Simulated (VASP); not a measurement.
# TiMnClO4 (P4/nmm) in VASP: single point with LDA

Aim: the single point of TiMnClO4 with LDA.

Program: VASP 6.6.1. These are calculated values, not measurements. Logs are shortened: lines on timing, memory, paths and dates and some standing lists are left out, and cuts for length are marked.

**1. The structure**

Symmetry: P4/nmm, No. 129, tetragonal system. The conventional cell has a = 6.634 Å, b = 6.634 Å, c = 5.050 Å, α = 90.00°, β = 90.00°, γ = 90.00°. Around Ti (site symmetry -4m2) lie 4 O at 1.75 Å. Around O (site symmetry m) lie 1 Ti at 1.75 Å and 1 Mn at 1.95 Å. Cl (site symmetry 4mm) is surrounded by 1 Mn at 2.22 Å. Mn (site symmetry 4mm) is surrounded by 4 O at 1.95 Å and 1 Cl at 2.22 Å.

The cell was built by a generator and needn't be a form met in nature.

**2. Single point, LDA**

INCAR reads:

```
ALGO = Fast
EDIFF = 1E-6
ENCUT = 520
GGA = CA
ISIF = 2
ISMEAR = -1
LASPH = True
LCHARG = False
LREAL = False
LWAVE = False
NBANDS = 69
NELM = 100
PREC = Accurate
SIGMA = 0.1
```

KPOINTS reads:

```
k-points
0
Gamma
  5 5 7
```

POSCAR reads:

```
TiMnClO4
1.0
    6.6342306000      0.0000000000      0.0000000000
    0.0000000000      6.6342306000      0.0000000000
    0.0000000000      0.0000000000      5.0501295200
Ti O Cl Mn
2 8 2 2
Direct
    0.7500000000      0.2500000000      0.0000000000
    0.2500000000      0.7500000000      0.0000000000
    0.2500000000      0.9608000000      0.2067000000
    0.5392000000      0.2500000000      0.2067000000
    0.2500000000      0.5392000000      0.2067000000
    0.9608000000      0.2500000000      0.2067000000
    0.7500000000      0.0392000000      0.7933000000
    0.0392000000      0.7500000000      0.7933000000
    0.7500000000      0.4608000000      0.7933000000
    0.4608000000      0.7500000000      0.7933000000
    0.2500000000      0.2500000000      0.7091000000
    0.7500000000      0.7500000000      0.2909000000
    0.2500000000      0.2500000000      0.2704000000
    0.7500000000      0.7500000000      0.7296000000
```

Potentials or basis: VASP PAW LDA potentials, release 64 (Ti_sv, O, Cl, Mn_pv).

The run is started by

```
> cat potpaw_LDA.64/Ti_sv/POTCAR potpaw_LDA.64/O/POTCAR potpaw_LDA.64/Cl/POTCAR potpaw_LDA.64/Mn_pv/POTCAR > POTCAR
> mpirun -np 1 vasp_std > vasp.out
```

OUTCAR:

```text
EDIFF = 1E-6
   ENCUT = 520
   GGA = CA
   ISIF = 2
   ISMEAR = -1
   LASPH = True
   LREAL = False
   NELM = 100
   PREC = Accurate

 ion  position               nearest neighbor table
   1  0.750  0.250  0.000-   4 1.75   6 1.75   7 1.75   9 1.75
   2  0.250  0.750  0.000-   3 1.75   5 1.75   8 1.75  10 1.75
   3  0.250  0.961  0.207-   2 1.75  13 1.95
   4  0.539  0.250  0.207-   1 1.75  13 1.95
   5  0.250  0.539  0.207-   2 1.75  13 1.95
   6  0.961  0.250  0.207-   1 1.75  13 1.95
   7  0.750  0.039  0.793-   1 1.75  14 1.95
   8  0.039  0.750  0.793-   2 1.75  14 1.95
   9  0.750  0.461  0.793-   1 1.75  14 1.95
  10  0.461  0.750  0.793-   2 1.75  14 1.95
  11  0.250  0.250  0.709-  13 2.22  13 2.83
  12  0.750  0.750  0.291-  14 2.22  14 2.83
  13  0.250  0.250  0.270-   3 1.95   4 1.95   5 1.95   6 1.95  11 2.22  11 2.83
  14  0.750  0.750  0.730-   7 1.95   8 1.95   9 1.95  10 1.95  12 2.22  12 2.83

  LATTYP: Found a simple tetragonal cell.
 ALAT       =     6.6342306000
 C/A-ratio  =     0.7612230904

  Lattice vectors:

 A1 = (   6.6342306000,   0.0000000000,   0.0000000000)
 A2 = (   0.0000000000,   6.6342306000,   0.0000000000)
 A3 = (   0.0000000000,   0.0000000000,   5.0501295200)

Analysis of symmetry for initial positions (statically):
=====================================================================
 Subroutine PRICEL returns:
 Original cell was already a primitive cell.

 Routine SETGRP: Setting up the symmetry group for a
 simple tetragonal supercell.

 Subroutine GETGRP returns: Found 16 space group operations
 (whereof  4 operations were pure point group operations)
 out of a pool of 16 trial point group operations.

The static configuration has the point symmetry C_2h.
 The point group associated with its full space group is D_4h.

Analysis of symmetry for dynamics (positions and initial velocities):
=====================================================================
 Subroutine PRICEL returns:
 Original cell was already a primitive cell.

 Routine SETGRP: Setting up the symmetry group for a
 simple tetragonal supercell.

 Subroutine GETGRP returns: Found 16 space group operations
 (whereof  4 operations were pure point group operations)
 out of a pool of 16 trial point group operations.
[... 136 lines left out ...]
   NELECT =     112.0000    total number of electrons
   NUPDOWN=      -1.0000    fix difference up-down
   EMIN   =  10.00;   EMAX   =-10.00  energy-range for DOS
   EFERMI =   0.00;   METHOD = LEGACY
   ISMEAR =    -1;   SIGMA  =   0.10  broadening in eV -4-tet -1-fermi 0-gaus
   EFERMI_NEDOS =   21; number of points for ismear=-14 and -15
   IALGO  =     68    algorithm
   IMIX   =      4    mixing-type and parameters
     AMIX     =   0.40;   BMIX     =  1.00
     AMIX_MAG =   1.60;   BMIX_MAG =  1.00
  volume/ion in A,a.u.               =      15.88       107.14
  Fermi-wavevector in a.u.,A,eV,Ry     =   1.302726  2.461794 23.090367  1.697094
  Thomas-Fermi vector in A             =   2.433775
   LORBIT       =      0    0 simple, 1 ext, 2 COOP (PROOUT), +10 PAW based schemes
   GGA     = CA    functional components
   LHFCALC =     F    Hartree Fock is set to
   AEXX    =    0.0000 exact exchange contribution
   IVDW    =     0    specifies the selected vdW correction
   LEPSILON=     F    determine dielectric tensor
   LRPA    =     F    only Hartree local field effects (RPA)
 non-spin polarized calculation
 RMM-DIIS sequential band-by-band and
  energy-cutoff  :      520.00
  volume of cell :      222.27
 maximum number of plane-waves:      6043
 NGX is ok and might be reduce to    50
   NGX = 25   NGY = 25   NGZ = 19

 number of electron     111.9999969 magnetization

 Free energy of the ion-electron system (eV)
  ---------------------------------------------------
  ext. energy  EPLUGINS =         0.00000000
  ---------------------------------------------------
  free energy    TOTEN  =      -107.79082465 eV

  energy without entropy =     -107.29771018  energy(sigma->0) =     -107.54426741

 E-fermi :   0.5665     XC(G=0):  -9.7785

 val. band max:        0.5649403396   @ k =   0.4000   0.0000   0.4286
 cond. band min:       0.5688977706   @ k =   0.4000   0.2000   0.2857
 fundamental gap:      0.0039574310
 Fermi energy:         0.5664531612

 k-point     1 :       0.0000    0.0000    0.0000
  band No.  band energies     occupation
      1     -54.1696      2.00000
      2     -54.1695      2.00000
      3     -48.1156      2.00000
      4     -48.1156      2.00000
      5     -48.1156      2.00000
      6     -48.1156      2.00000
[... 1693 lines left out ...]
     67       5.6325      0.00000
     68       5.6860      0.00000
 [bands above 68 left out]

------------------------ aborting loop because EDIFF is reached ----------------------------------------

  FORCE on cell =-STRESS in cart. coord.  units (eV):
  Direction    XX          YY          ZZ          XY          YZ          ZX
  --------------------------------------------------------------------------------------
  -------------------------------------------------------------------------------------
  Total      -18.0987441    -18.0987441     -1.8321046      0.0000000     -0.0000000      0.0000000
  in kB     -130.4594003   -130.4594003    -13.2061800      0.0000000     -0.0000000      0.0000000
  external PRESSURE =     -91.3749936 kB  Pullay stress =       0.0000000 kB

 VOLUME and BASIS-vectors are now :
 -----------------------------------------------------------------------------
  energy-cutoff  :      520.00
  volume of cell :      222.27
      direct lattice vectors                 reciprocal lattice vectors
     6.634230600  0.000000000  0.000000000     0.150733380  0.000000000  0.000000000
     0.000000000  6.634230600  0.000000000     0.000000000  0.150733380  0.000000000
     0.000000000  0.000000000  5.050129520     0.000000000  0.000000000  0.198014723

 POSITION                                       TOTAL-FORCE (eV/Angst)
 -----------------------------------------------------------------------------------
      4.97567      1.65856      0.00000        -0.000000     -0.000000      0.000000
      1.65856      4.97567      0.00000         0.000000     -0.000000      0.000000
      1.65856      6.37417      1.04386        -0.000000      4.479110      1.505881
      3.57718      1.65856      1.04386        -4.479110     -0.000000      1.505881
      1.65856      3.57718      1.04386         0.000000     -4.479110      1.505881
      6.37417      1.65856      1.04386         4.479110     -0.000000      1.505881
      4.97567      0.26006      4.00627         0.000000     -4.479110     -1.505881
      0.26006      4.97567      4.00627        -4.479110      0.000000     -1.505881
      4.97567      3.05705      4.00627        -0.000000      4.479110     -1.505881
      3.05705      4.97567      4.00627         4.479110      0.000000     -1.505881
      1.65856      1.65856      3.58105         0.000000     -0.000000     -1.436456
      4.97567      4.97567      1.46908        -0.000000     -0.000000      1.436456
      1.65856      1.65856      1.36556        -0.000000     -0.000000     -0.601177
      4.97567      4.97567      3.68457         0.000000     -0.000000      0.601177
 -----------------------------------------------------------------------------------
    total drift:                                0.000000     -0.000000     -0.000000

  FREE ENERGIE OF THE ION-ELECTRON SYSTEM (eV)
  ---------------------------------------------------
  free  energy   TOTEN  =      -107.7908246457 eV

  energy  without entropy=     -107.2977101773  energy(sigma->0) =     -107.54426741
```

It took 11 min on 1 thread of Intel Xeon Platinum 8488C (Sapphire Rapids), shared host; peak memory 0.44 GiB.

Results:

| Quantity | Value |
| --- | --- |
| Free energy | -107.7908 eV |
| Pressure | -9.1 GPa |
| Largest force | 4.725 eV/Å |
| Band gap on the k mesh | none (metal or under the smearing width) |

Forces in eV/Å, atoms in the order of the input:
```
Ti   0.000  0.000  0.000
Ti   0.000  0.000  0.000
O    0.000  4.479  1.506
O   -4.479  0.000  1.506
O    0.000 -4.479  1.506
O    4.479  0.000  1.506
O    0.000 -4.479 -1.506
O   -4.479  0.000 -1.506
O    0.000  4.479 -1.506
O    4.479  0.000 -1.506
Cl   0.000  0.000 -1.436
Cl   0.000  0.000  1.436
Mn   0.000  0.000 -0.601
Mn   0.000  0.000  0.601
```

Stress tensor (GPa, compression positive):
```
-13.05   0.00   0.00
  0.00 -13.05   0.00
  0.00   0.00  -1.32
```

Levels at points of the mesh, in eV from the Fermi level:
| k point | band 54 | band 55 | band 56 | band 57 | band 58 | band 59 |
| --- | --- | --- | --- | --- | --- | --- |
| (0.00, 0.00, 0.00) | -0.30 | -0.26 | -0.12 | 0.05 | 0.42 | 0.42 |

Caveat: the run has no spin polarisation; semilocal functionals often make such compounds metallic where correlation or magnetic order opens a gap, which also shifts bond lengths; forces of over 1 eV/Å show positions far from the minimum, so gaps and moduli don't describe the material at rest.
